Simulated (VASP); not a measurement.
VASP runs on CuAu (L1_0) share one base input (PBE GGA, plane waves, VASP's PBE PAW potentials (set 64)) and change the settings named in each case.

### POSCAR
```
CuAu
1
    2.8560000000     0.0000000000     0.0000000000
    0.0000000000     2.8560000000     0.0000000000
    0.0000000000     0.0000000000     3.7434000000
Cu Au
1 1
Direct
  0.0000000000   0.0000000000   0.0000000000
  0.5000000000   0.5000000000   0.5000000000
```

### INCAR
```
SYSTEM = CuAu
PREC = Accurate
ENCUT = 400
EDIFF = 1E-6
NELM = 100
ALGO = Normal
LREAL = .FALSE.
LASPH = .TRUE.
ISMEAR = 1
SIGMA = 0.1
GGA = PE
LMAXMIX = 6
LWAVE = .FALSE.
LCHARG = .FALSE.
ISIF = 2
```

### KPOINTS
```
K-points
0
Gamma
 11 11 9
```

POTCAR, in this order: Cu Au (PBE.64 set). Program: vasp_std.

```json
[
 {"change": "base run", "E(σ→0) (eV/atom)": "-3.5318", "−TS (eV)": "0.0005"},
 {"change": "ISMEAR = 2, SIGMA = 0.02", "E(σ→0) (eV/atom)": "-3.5318", "−TS (eV)": "0.0000"},
 {"change": "ISMEAR = 0, SIGMA = 0.05", "E(σ→0) (eV/atom)": "-3.5318", "−TS (eV)": "-0.0004"},
 {"change": "ISMEAR = 0", "E(σ→0) (eV/atom)": "-3.5318", "−TS (eV)": "-0.0022"},
 {"change": "SIGMA = 0.5", "E(σ→0) (eV/atom)": "-3.5314", "−TS (eV)": "0.0023"},
 {"change": "ISMEAR = -1, SIGMA = 0.05", "E(σ→0) (eV/atom)": "-3.5317", "−TS (eV)": "-0.0041"},
 {"change": "ISMEAR = -5, SIGMA removed", "E(σ→0) (eV/atom)": "-3.5312", "−TS (eV)": "0.0000"},
 {"change": "ISMEAR = -4, SIGMA removed", "E(σ→0) (eV/atom)": "?", "−TS (eV)": "0.0000"}
]
```

Problem. What belongs in the gaps?

Solution. 
- ISMEAR = -4, SIGMA removed, E(σ→0) (eV/atom): -3.4967

ISMEAR = -4 is the tetrahedron method without Blöchl corrections, which converges slowly with the k-mesh in metals. Its higher energy is an integration error of this 11 × 11 × 9 mesh, which the corrections of ISMEAR = -5 largely remove.

Unless said otherwise, spin-orbit coupling is left out, though it shifts the bands of the heavy elements here.

Left out are runs that ran out of time, are held back, or changed the cell or the kind of run, fixed moments of cells without a moment, rows past the twelfth, gaps on odd meshes, pressures of charged cells and columns that move by less than the noise.

The compound is CuAu in the L1_0 structure. The cell was not relaxed at this level.
